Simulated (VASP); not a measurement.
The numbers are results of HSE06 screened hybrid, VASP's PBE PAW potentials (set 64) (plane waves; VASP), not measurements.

VASP input:

POSCAR:
```
Be2C
1
    0.0000000000     2.1645254480     2.1645254480
    2.1645254480     0.0000000000     2.1645254480
    2.1645254480     2.1645254480     0.0000000000
Be C
2 1
Direct
  0.2500000000   0.2500000000   0.2500000000
  0.7500000000   0.7500000000   0.7500000000
  0.0000000000   0.0000000000   0.0000000000
```

**INCAR**
```
! general
SYSTEM   = Be2C
PREC     = Accurate
ENCUT    = 520
LREAL    = .FALSE.
LASPH    = .TRUE.
ISYM     = 3

! electronic loop
EDIFF    = 1E-6
NELM     = 60
ALGO     = Normal

! smearing
ISMEAR   = 0
SIGMA    = 0.05

! functional
GGA      = PE
LHFCALC  = .TRUE.
AEXX     = 0.25
HFSCREEN = 0.2
PRECFOCK = Fast

! ions
ISIF     = 2

! output
LWAVE    = .FALSE.
LCHARG   = .FALSE.
```

File KPOINTS_OPT:
```
named points and PBE's band edges
8
Reciprocal
  0.000000   0.000000   0.000000 1 ! GAMMA
  0.500000   0.000000   0.500000 1 ! X
  0.500000   0.500000   0.500000 1 ! L
  0.500000   0.250000   0.750000 1 ! W
  0.375000   0.375000   0.750000 1 ! K
  0.625000   0.250000   0.625000 1 ! U
  0.035710   0.000000   0.035710 1 ! near an edge
  0.464290   0.000000   0.464290 1 ! near an edge
```

### KPOINTS
```
Automatic mesh
0
Gamma
6 6 6
0 0 0
```

POTCAR, in this order: Be C (PBE.64 set). Program: vasp_std. Read from the step before: WAVECAR.

Task: Predict the energy per atom (σ→0), pressure, band gap (over the mesh, the named points and PBE's band edges).

Result: 
The energy per atom (σ→0) is -6.366 eV/atom. The band gap (over the mesh, the named points and PBE's band edges) is 1.92 eV and the pressure comes out as -3.07 GPa.

**OSZICAR**
```
...
DAV:   4    -0.190974953779E+02    0.12282E-03   -0.44291E-05   352   0.640E-02    0.106E-01
DAV:   5    -0.190974552731E+02    0.40105E-04   -0.12163E-05   336   0.381E-02    0.596E-02
DAV:   6    -0.190974418377E+02    0.13435E-04   -0.38491E-06   280   0.226E-02    0.329E-02
DAV:   7    -0.190974374155E+02    0.44222E-05   -0.12387E-06   168   0.136E-02    0.185E-02
DAV:   8    -0.190974360512E+02    0.13642E-05   -0.52394E-07   144   0.868E-03    0.104E-02
DAV:   9    -0.190974356732E+02    0.37806E-06   -0.18014E-07   128   0.553E-03
   1 F= -.19097436E+02 E0= -.19097436E+02  d E =-.185798E-13
       N       E                     dE             ncg
```

The compound is Be2C in the antifluorite structure. The cell was relaxed with PBE first, not with HSE06, so the pressure is HSE06's at PBE's volume.
